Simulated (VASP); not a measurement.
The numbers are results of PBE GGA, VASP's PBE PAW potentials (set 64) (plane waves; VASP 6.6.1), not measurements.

VASP input:

### POSCAR
```
MnPt
1
    2.9451988517     0.0000000000    -0.0000000000
    0.0000000000     2.9451988517    -0.0000000000
   -0.0000000000    -0.0000000000     3.4764786901
Mn Pt
1 1
Direct
  0.0000000000   0.0000000000   0.0000000000
  0.5000000000   0.5000000000   0.5000000000
```

**INCAR**
```
LREAL = .FALSE.   # projection in real space or not
ENCUT = 400
LMAXMIX = 6   # l cut-off of mixed one-centre charges
LWAVE = .FALSE.
ISMEAR = -5   # tetrahedra, Bloechl
LCHARG = .TRUE.
ISPIN = 2   # spin-polarised
NELM = 100
EDIFF = 1E-7   # SCF stop (eV)
SYSTEM = MnPt
ALGO = Normal   # blocked Davidson
GGA = PE
GGA_COMPAT = .FALSE.
LASPH = .TRUE.   # aspherical one-centre terms
PREC = Accurate
LORBIT = 10
```

KPOINTS:
```
Automatic mesh
0
Gamma
14 14 12
0 0 0
```

POTCAR, in this order: Mn_pv Pt (PBE.64 set). Program: vasp_std. The INCAR's line for the spin-polarised start is left out here.

What VASP printed:

### OSZICAR
```
       N       E                     dE             d eps       ncg     rms          rms(c)
DAV:   1     0.151435819859E+03    0.15144E+03   -0.11304E+04 17832   0.126E+03
DAV:   2    -0.122647121233E+02   -0.16370E+03   -0.15889E+03 18224   0.336E+02
DAV:   3    -0.168750224800E+02   -0.46103E+01   -0.45669E+01 18920   0.648E+01
DAV:   4    -0.169226838812E+02   -0.47661E-01   -0.47600E-01 18790   0.643E+00
DAV:   5    -0.169235927061E+02   -0.90882E-03   -0.90892E-03 18923   0.921E-01    0.145E+01
DAV:   6    -0.168782517845E+02    0.45341E-01   -0.21420E+01 17824   0.480E+01    0.156E+01
DAV:   7    -0.157819544534E+02    0.10963E+01   -0.98102E+00 18477   0.408E+01    0.671E+00
DAV:   8    -0.157706392975E+02    0.11315E-01   -0.66376E-01 17733   0.820E+00    0.351E+00
DAV:   9    -0.157709234012E+02   -0.28410E-03   -0.70861E-02 17753   0.277E+00    0.209E+00
DAV:  10    -0.157672211545E+02    0.37022E-02   -0.13876E-02 18392   0.109E+00    0.630E-01
DAV:  11    -0.157673243909E+02   -0.10324E-03   -0.28994E-03 17761   0.418E-01    0.163E-01
DAV:  12    -0.157673837466E+02   -0.59356E-04   -0.20725E-04 17800   0.194E-01    0.545E-02
DAV:  13    -0.157673882482E+02   -0.45016E-05   -0.27529E-05 18289   0.572E-02    0.223E-02
DAV:  14    -0.157673926737E+02   -0.44255E-05   -0.62705E-06 18092   0.278E-02    0.710E-03
DAV:  15    -0.157673921868E+02    0.48690E-06   -0.11289E-06 17801   0.113E-02    0.165E-03
DAV:  16    -0.157673921064E+02    0.80407E-07   -0.59191E-08 10347   0.289E-03
   1 F= -.15767392E+02 E0= -.15767392E+02  d E =0.000000E+00  mag=     4.3917
```

**OUTCAR**
```
------------------------ aborting loop because EDIFF is reached ----------------------------------------
  FORCE on cell =-STRESS in cart. coord.  units (eV):
  Direction    XX          YY          ZZ          XY          YZ          ZX
  --------------------------------------------------------------------------------------
  Total       -0.0996605     -0.0996605      0.0838150      0.0000000     -0.0000000     -0.0000000
  in kB       -5.2949848     -5.2949848      4.4531120      0.0000000     -0.0000000     -0.0000000
  external PRESSURE =      -2.0456192 kB  Pullay stress =       0.0000000 kB
  volume of cell :       30.16
      direct lattice vectors                 reciprocal lattice vectors
     2.945198852  0.000000000  0.000000000     0.339535648  0.000000000  0.000000000
     0.000000000  2.945198852  0.000000000     0.000000000  0.339535648  0.000000000
     0.000000000  0.000000000  3.476478690     0.000000000  0.000000000  0.287647384
 POSITION                                       TOTAL-FORCE (eV/Angst)
 -----------------------------------------------------------------------------------
      0.00000      0.00000      0.00000         0.000000      0.000000      0.000000
      1.47260      1.47260      1.73824         0.000000      0.000000      0.000000
 -----------------------------------------------------------------------------------
    total drift:                               -0.000000      0.000000      0.000000
  FREE ENERGIE OF THE ION-ELECTRON SYSTEM (eV)
  ---------------------------------------------------
  free  energy   TOTEN  =       -15.7673921064 eV

  energy  without entropy=      -15.7673921064  energy(sigma->0) =      -15.76739211

 total charge

# of ion       s       p       d       tot
------------------------------------------
    1        0.305   6.252   4.931  11.488
    2        0.690   0.559   8.066   9.315
--------------------------------------------------
tot          0.995   6.811  12.997  20.803

 magnetization (x)

# of ion       s       p       d       tot
------------------------------------------
    1        0.023   0.020   3.816   3.859
    2       -0.038  -0.027   0.444   0.379
--------------------------------------------------
tot         -0.014  -0.006   4.259   4.238
```
(Selected blocks of OUTCAR.)

The run has a spin-polarised start. The moments end parallel: this is the ferromagnetic state. Other spin orders were not tried in this run. Tetragonal MnPt is known as an antiferromagnet, an order that this cell with one Mn atom can't hold, so the energy, moments and cell shape here aren't those of its ground state.

The structure comes from a computed database's MnPt entry (P4/mmm); how it stands against other phases isn't given here. It was relaxed first.
